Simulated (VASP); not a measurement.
Method: PBE GGA with D3 dispersion (Becke-Johnson damping), VASP's PBE PAW potentials (set 64) (plane waves; VASP 6.6.1).

VASP ran on this input.

File KPOINTS:
```
Regular mesh
0
G
18 18 1
0 0 0
```

**POSCAR**
```
TiSe2 monolayer
1
    3.4811038708     0.0000000000     0.0000000000
   -1.7405519353     3.0147244598    -0.0000000000
    0.0000000000     0.0000000000    18.6771101212
Se Ti
2 1
Direct
  0.6666670000   0.3333330000   0.4161902950
  0.3333330000   0.6666670000   0.5838097050
  1.0000000000   0.0000000000   0.5000000000
```

INCAR:
```
# general
SYSTEM  = TiSe2 monolayer
PREC    = Normal
ENCUT   = 400
LREAL   = F
LASPH   = T

# electronic loop
EDIFF   = 1E-6
NELM    = 100
NELMIN  = 4
ALGO    = Normal
LMAXMIX = 4

# smearing
ISMEAR  = 1
SIGMA   = 0.1

# functional
GGA     = PE
IVDW    = 12

# output
LWAVE   = F
LCHARG  = F
LORBIT  = 11
LVHAR   = T
```

POTCAR, in this order: Se Ti_sv (PBE.64 set). Program: vasp_std. Read from the step before: WAVECAR.

What VASP printed:

File OUTCAR:
```
 ion  position               nearest neighbor table
   1  0.667  0.333  0.416-   3 2.55   3 2.55   3 2.55
   2  0.333  0.667  0.584-   3 2.55   3 2.55   3 2.55
   3  0.000  0.000  0.500-   1 2.55   2 2.55   1 2.55   2 2.55   1 2.55   2 2.55
  LATTYP: Found a hexagonal cell.
 ALAT       =     3.4811038708
 C/A-ratio  =     5.3652837762
 Subroutine PRICEL returns:
 Original cell was already a primitive cell.
 Subroutine GETGRP returns: Found 12 space group operations
The static configuration has the point symmetry D_3d.
The dynamic configuration has the point symmetry D_3d.
 Subroutine INISYM returns: Found 12 space group operations
 Subroutine IBZKPT returns following result:
 Found     37 irreducible k-points:

 Following reciprocal coordinates:
            Coordinates               Weight
  0.000000  0.000000  0.000000      1.000000
  0.055556  0.000000  0.000000      6.000000
  0.111111  0.000000  0.000000      6.000000
  0.166667  0.000000  0.000000      6.000000
  0.222222  0.000000  0.000000      6.000000
  0.277778  0.000000  0.000000      6.000000
  0.333333  0.000000  0.000000      6.000000
  0.388889  0.000000  0.000000      6.000000
  0.444444  0.000000  0.000000      6.000000
  0.500000  0.000000  0.000000      3.000000
  0.055556  0.055556  0.000000      6.000000
  0.111111  0.055556  0.000000     12.000000
  0.166667  0.055556  0.000000     12.000000
  0.222222  0.055556  0.000000     12.000000
  0.277778  0.055556  0.000000     12.000000
  0.333333  0.055556  0.000000     12.000000
  0.388889  0.055556  0.000000     12.000000
  0.444444  0.055556  0.000000     12.000000
  0.111111  0.111111  0.000000      6.000000
  0.166667  0.111111  0.000000     12.000000
  0.222222  0.111111  0.000000     12.000000
  0.277778  0.111111  0.000000     12.000000
  0.333333  0.111111  0.000000     12.000000
  0.388889  0.111111  0.000000     12.000000
  0.444444  0.111111  0.000000      6.000000
  0.166667  0.166667  0.000000      6.000000
  0.222222  0.166667  0.000000     12.000000
  0.277778  0.166667  0.000000     12.000000
  0.333333  0.166667  0.000000     12.000000
  0.388889  0.166667  0.000000     12.000000
  0.222222  0.222222  0.000000      6.000000
  0.277778  0.222222  0.000000     12.000000
  0.333333  0.222222  0.000000     12.000000
  0.388889  0.222222  0.000000      6.000000
  0.277778  0.277778  0.000000      6.000000
  0.333333  0.277778  0.000000     12.000000
  0.333333  0.333333  0.000000      2.000000
   k-points           NKPTS =     37   k-points in BZ     NKDIM =     37   number of bands    NBANDS=     16
   number of dos      NEDOS =    301   number of ions     NIONS =      3
   total plane-waves  NPLWV =  31104
   dimension x,y,z NGX =    18 NGY =   18 NGZ =   96
   dimension x,y,z NGXF=    36 NGYF=   36 NGZF=  192
   ions per type =               2   1
   PREC   = normal    normal or accurate (medium, high low for compatibility)
   ISTART =      1    job   : 0-new  1-cont  2-samecut
   ICHARG =      0    charge: 1-file 2-atom 10-const
   ISPIN  =      1    spin polarized calculation?
   LNONCOLLINEAR =      F non collinear calculations
   LSORBIT =      F    spin-orbit coupling
   INIWAV =      1    electr: 0-lowe 1-rand  2-diag
   ENCUT  =  400.0 eV  29.40 Ry    5.42 a.u.   5.68  5.68 30.46*2*pi/ulx,y,z
   NELM   =    100;   NELMIN=  4; NELMDL=  0     # of ELM steps
   EDIFF  = 0.1E-05   stopping-criterion for ELM
   LREAL  =      F    real-space projection
   NLSPLINE    = F    spline interpolate recip. space projectors
   LMAXMIX     =    4 max onsite mixed and CHGCAR
   VOSKOWN=      0    Vosko Wilk Nusair interpolation
...
```

File OSZICAR:
```
       N       E                     dE             d eps       ncg     rms          rms(c)
DAV:   1    -0.181768791751E+02   -0.18177E+02   -0.20777E-03  1176   0.728E-01    0.188E-03
DAV:   2    -0.181768789221E+02    0.25294E-06   -0.28223E-07   696   0.555E-03    0.104E-03
DAV:   3    -0.181768789879E+02   -0.65771E-07   -0.18323E-07   592   0.371E-03    0.740E-04
DAV:   4    -0.181768792277E+02   -0.23979E-06   -0.66345E-08   592   0.285E-03
   1 F= -.19099233E+02 E0= -.19099467E+02  d E =0.700702E-03
```

**OUTCAR**
```
------------------------ aborting loop because EDIFF is reached ----------------------------------------
 Edisp (eV)   -0.92235
  FORCE on cell =-STRESS in cart. coord.  units (eV):
  Direction    XX          YY          ZZ          XY          YZ          ZX
  --------------------------------------------------------------------------------------
  Total       0.00224     0.00224    -0.03063     0.00000     0.00000     0.00000
  in kB       0.01831     0.01831    -0.25040     0.00000     0.00000     0.00000
  external pressure =       -0.07 kB  Pullay stress =        0.00 kB
  volume of cell :      196.01
      direct lattice vectors                 reciprocal lattice vectors
     3.481103871  0.000000000  0.000000000     0.287265200  0.165852636  0.000000000
    -1.740551935  3.014724460  0.000000000     0.000000000  0.331705273  0.000000000
     0.000000000  0.000000000 18.677110121     0.000000000  0.000000000  0.053541474
  FREE ENERGIE OF THE ION-ELECTRON SYSTEM (eV)
  ---------------------------------------------------
  free  energy   TOTEN  =       -19.0992331373 eV

  energy  without entropy=      -19.0999338393  energy(sigma->0) =      -19.09946670

 total charge

# of ion       s       p       d       tot
------------------------------------------
    1        1.474   2.361   0.034   3.869
    2        1.474   2.361   0.034   3.869
    3        2.181   6.167   1.835  10.183
--------------------------------------------------
tot          5.128  10.889   1.904  17.921
```
(Selected blocks of OUTCAR.)

The cell is a sheet with vacuum, built from TiSe2 (1T layered).
